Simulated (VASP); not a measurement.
The cell holds one Ag (fcc) (211) slab, with vacuum along c, ions free to move until forces fall under 0.03 eV/Å, no reconstruction beyond this cell, dipole correction on.

Given:

```xyz
12
Lattice="7.1836 0.0000 0.0000 0.0000 2.9327 0.0000 0.0000 0.0000 25.3700" Properties=species:S:1:pos:R:3 pbc="T T T"
Ag     4.8263     0.7332     8.1761
Ag     0.0043     2.1995     8.9174
Ag     2.3635     0.7332     9.6780
Ag     4.7360     2.1995    10.6089
Ag     7.1801     0.7332    11.4237
Ag     2.3841     2.1995    12.2599
Ag     4.7995     0.7332    13.1100
Ag     0.0035     2.1995    13.9462
Ag     2.4476     0.7332    14.7610
Ag     4.8201     2.1995    15.6920
Ag     7.1793     0.7332    16.4525
Ag     2.3574     2.1995    17.1939
```

Method: PBE GGA, VASP's PBE PAW potentials (set 64) (plane waves; VASP). Settings: 400 eV cut-off, 4×9×1 Γ-centred mesh, first-order Methfessel-Paxton smearing of 0.10 eV, potentials Ag.

Slab and bulk use different k-meshes, so the surface energy is good to a few per cent at best.

Q: Predict its surface energy, work function, band gap (on the k-mesh).

A: 
```yaml
surface_energy: 0.80 J/m²
work_function: 4.15 eV
band gap (on the k-mesh): none (metal, semimetal or under 0.01 eV)
```

The cell is a thin slab with vacuum, built from Ag (fcc): (211) face.
